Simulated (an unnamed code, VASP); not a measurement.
# GaAs (GaAs(110)) in two plane-wave programs, part 3 of 3

One calculation is typed for both programs; each brings its own data sets and cutoff. How far apart do they land?  The structure shown is the end of the VASP relaxation below.

VASP 6.6.1 and the unnamed code.

So far: Set-up; VASP: relaxation, PBE; the unnamed code: single point, PBE; Differences; What moves the difference; the unnamed code: band structure, PBE.

### 7. VASP: band structure, PBE

Level of this step: PBE; plane waves and PAW (Ga, As) (VASP).

The same cell, functional, mesh and smearing now go to VASP, with its own data sets and cutoff.

Contents of INCAR:

```
SYSTEM = GaAs
PREC = Normal
ENCUT = 320
EDIFF = 1E-06
NELM = 120
ISMEAR = 0
SIGMA = 0.03
LREAL = Auto
ALGO = Fast
GGA = PE
NBANDS = 54
LORBIT = 11
LWAVE = .FALSE.
LCHARG = .TRUE.
KPAR = 2
IDIPOL = 3
LDIPOL = .TRUE.
DIPOL = 0.5 0.5 0.5
LVHAR = .TRUE.
LVACPOTAV = .TRUE.
NEDOS = 1500
```

Contents of POSCAR:

```
GaAs
1.0
    4.0327186493      0.0000000000      0.0000000000
    0.0000000000      5.7031254071      0.0000000000
    0.0000000000      0.0000000000     32.3926095776
Ga As
9 9
Direct
    0.0000000000      0.0584381682      0.2606714721
    0.5000000000      0.4813659319      0.3065264792
    0.0000000000      0.9892401583      0.3742094568
    0.5000000000      0.4884993200      0.4359957253
    0.0000000000      0.9908118625      0.5000000000
    0.5000000000      0.4884993200      0.5640042747
    0.0000000000      0.9892401583      0.6257905432
    0.5000000000      0.4813659319      0.6934735208
    0.0000000000      0.0584381682      0.7393285279
    0.0000000000      0.7358547327      0.3109454688
    0.5000000000      0.2703465890      0.2384589451
    0.0000000000      0.7409078165      0.4370533160
    0.5000000000      0.2433653711      0.3721310945
    0.0000000000      0.7409078165      0.5629466840
    0.5000000000      0.2431519622      0.5000000000
    0.0000000000      0.7358547327      0.6890545312
    0.5000000000      0.2433653711      0.6278689055
    0.5000000000      0.2703465890      0.7615410549
```

Contents of KPOINTS:

```
Automatic mesh
0
Gamma
6 4 1
0 0 0
```

Contents of KPOINTS_OPT:

```
Line mode
14
Line-mode
Reciprocal
  0.00000000   0.00000000   0.00000000 GAMMA
  0.50000000   0.00000000   0.00000000 X

  0.50000000   0.00000000   0.00000000 X
  0.50000000   0.50000000   0.00000000 S

  0.50000000   0.50000000   0.00000000 S
  0.00000000   0.50000000   0.00000000 Y

  0.00000000   0.50000000   0.00000000 Y
  0.00000000   0.00000000   0.00000000 GAMMA

  0.00000000   0.00000000   0.00000000 GAMMA
  0.50000000   0.50000000   0.00000000 S
```

Potentials, in the order of the species: Ga and As (PBE family, release 64).

The run is started by

```sh
mpirun -np 4 vasp_std
```

Numbers of over 12 decimals in the logs are rounded to 6 here.

The program printed:

```text
[banner, memory and clock lines left out]
running    4 mpi-ranks, on    1 nodes
[...]
LDA part: xc-table for (Slater+PW92), standard interpolation
 POSCAR, INCAR and KPOINTS ok, starting setup
[...]
entering main loop
       N       E                     dE             d eps       ncg     rms          rms(c)
DAV:   1     0.301275022054E+03    0.30128E+03   -0.18473E+04  1304   0.687E+02
DAV:   2    -0.391131050901E+02   -0.34039E+03   -0.32860E+03  1750   0.150E+02
DAV:   3    -0.733907210193E+02   -0.34278E+02   -0.33839E+02  1584   0.495E+01
DAV:   4    -0.746549447375E+02   -0.12642E+01   -0.12604E+01  1720   0.107E+01
[...]
RMM:  20    -0.728633978958E+02   -0.66091E-05   -0.36246E-07   996   0.147E-03    0.598E-04
RMM:  21    -0.728634068973E+02   -0.90015E-05   -0.63717E-07  1113   0.156E-03    0.642E-04
RMM:  22    -0.728634078010E+02   -0.90370E-06   -0.60089E-08   576   0.705E-04
|                                                                             |
[...]
|     workfunction values.                                                    |
|                                                                             |

   1 F= -.72863408E+02 E0= -.72863408E+02  d E =-.805172E-11
 Start KPOINTS_OPT (optional k-point list driver)
k-point batch [1-12\70]
       N       E                     dE             ncg
DAV:   1    -0.533477431255E+03   -0.71622E+04     1296
DAV:   2    -0.449720340247E+04   -0.39637E+04     1722
DAV:   3    -0.491724618298E+04   -0.42004E+03     1576
DAV:   4    -0.493227576964E+04   -0.15030E+02     1696
[...]
DAV:   8    -0.493271015796E+04   -0.33314E-04     1672
DAV:   9    -0.493271015916E+04   -0.11964E-05     1242
DAV:  10    -0.493271015931E+04   -0.15232E-06     1096
[...]
k-point batch [61-70\70]
       N       E                     dE             ncg
DAV:   1    -0.384734556204E+03   -0.12294E+05     1080
DAV:   2    -0.364848649986E+04   -0.32638E+04     1476
DAV:   3    -0.396779919004E+04   -0.31931E+03     1320
DAV:   4    -0.397835838356E+04   -0.10559E+02     1440
[...]
DAV:   8    -0.397868485776E+04   -0.29967E-04     1456
DAV:   9    -0.397868485920E+04   -0.14460E-05     1152
DAV:  10    -0.397868485935E+04   -0.14966E-06      944
```

From OUTCAR (step 7):

```text
  Total        1.8333198      1.3523683     -0.5061614      0.0000000      0.0000000      0.0000000
  in kB        3.9426846      2.9083641     -1.0885361      0.0000000      0.0000000      0.0000000
  external PRESSURE =       1.9208375 kB  Pullay stress =       0.0000000 kB

 POSITION                                       TOTAL-FORCE (eV/Angst)
 -----------------------------------------------------------------------------------
      0.00000      0.33328      8.44383        -0.000000      0.003040      0.001687
      2.01636      2.74529      9.92919        -0.000000      0.014192      0.016280
      0.00000      5.64176     12.12162         0.000000     -0.007108     -0.005214
      2.01636      2.78597     14.12304         0.000000     -0.011424      0.016199
      0.00000      5.65072     16.19630        -0.000000     -0.004686      0.000000
      2.01636      2.78597     18.26957         0.000000     -0.011424     -0.016199
      0.00000      5.64176     20.27099         0.000000     -0.007108      0.005214
      2.01636      2.74529     22.46342        -0.000000      0.014192     -0.016280
      0.00000      0.33328     23.94878        -0.000000      0.003040     -0.001687
      0.00000      4.19667     10.07234        -0.000000      0.009569     -0.015722
      2.01636      1.54182      7.72431        -0.000000     -0.004686      0.023761
      0.00000      4.22549     14.15730        -0.000000     -0.001893     -0.005309
      2.01636      1.38794     12.05430         0.000000     -0.003481      0.006078
      0.00000      4.22549     18.23531        -0.000000     -0.001893      0.005309
[...]
-----------------------------------------------------------------------------------
    total drift:                                0.000000     -0.015264     -0.000002

  FREE ENERGIE OF THE ION-ELECTRON SYSTEM (eV)
  ---------------------------------------------------
  free  energy   TOTEN  =       -72.8634078010 eV

  energy  without entropy=      -72.8634078010  energy(sigma->0) =      -72.86340780

[... 2 parts as in an earlier step ...]

[... 1 further part left out ...]
[key lines of the parts left out:]
E-fermi :  -0.5489
```

### 8. Side by side

The two programs side by side:

```csv
quantity,unnamed code,VASP,difference
gap over the path points (eV),0.649,0.683,-0.034
```

Levels at points of the path, from each program's valence-band top (eV; 4 filled, then empty):

```csv
k (reciprocal lattice),unnamed code,VASP
0.000 0.000 0.000,-0.33 -0.28 -0.11 0.00 0.65 1.44 1.54,-0.33 -0.28 -0.11 0.00 0.68 1.46 1.55
0.077 0.000 0.000,-0.57 -0.51 -0.36 -0.29 1.12 1.63 1.73,-0.56 -0.51 -0.36 -0.29 1.15 1.64 1.75
0.154 0.000 0.000,-0.94 -0.86 -0.58 -0.46 1.54 1.78 1.95,-0.94 -0.86 -0.58 -0.46 1.56 1.79 1.97
0.269 0.000 0.000,-1.39 -1.23 -1.01 -0.65 1.49 1.66 2.10,-1.39 -1.23 -1.00 -0.64 1.51 1.67 2.12
0.346 0.000 0.000,-1.64 -1.41 -1.14 -0.81 1.20 1.33 1.78,-1.63 -1.40 -1.12 -0.81 1.21 1.34 1.79
0.423 0.000 0.000,-1.76 -1.47 -1.22 -1.00 0.99 1.01 1.73,-1.75 -1.46 -1.20 -0.98 1.00 1.01 1.74
0.500 0.000 0.000,-1.71 -1.47 -1.25 -1.10 0.88 0.92 1.64,-1.70 -1.47 -1.23 -1.08 0.88 0.92 1.65
0.500 0.077 0.000,-1.67 -1.47 -1.24 -1.09 0.94 0.94 1.73,-1.66 -1.47 -1.21 -1.07 0.94 0.95 1.75
0.500 0.192 0.000,-1.51 -1.48 -1.16 -1.05 1.09 1.18 1.91,-1.51 -1.47 -1.14 -1.03 1.10 1.19 1.93
0.500 0.269 0.000,-1.49 -1.40 -1.09 -1.01 1.18 1.31 1.95,-1.49 -1.39 -1.08 -0.99 1.20 1.32 1.98
```

At this near-relaxed geometry the largest component of a force difference is 73 meV/Å. Among the levels compared (up to four filled and three empty ones at each point), filled levels agree within 24 meV and empty ones within 34 meV.

### 9. Outcome

```json
{
  "r.m.s. force difference (single point, PBE)": "18 meV/Å",
  "r.m.s. force difference (band structure, PBE)": "18 meV/Å"
}
```

The r.m.s. force difference is 18 meV/Å (band structure, PBE), beyond the 12 meV/Å picked in this series as the mark of a large difference. For single point, PBE: no further run halves the r.m.s. force difference; only the unnamed code's side was varied. No further run finished for the band structure, PBE pair; the unlike valence counts (252 against 72 electrons) are a candidate cause, untested here. 3 further runs on this material are not shown. How closely two codes agree says nothing of how well the functional describes the real material.

[Lines on the potential files, build, host, timing and source positions are cut from VASP's logs without a mark.]

[Logs are printed without paths, hosts, clocks, repeated set-up lines and the standing remarks that a program may print on its own settings, such as how far it seeks lower states.]

[Hosts, paths, dates, database ids (printed as entryN), source tags and the programs' standing remarks are cut or masked in the printed files.]
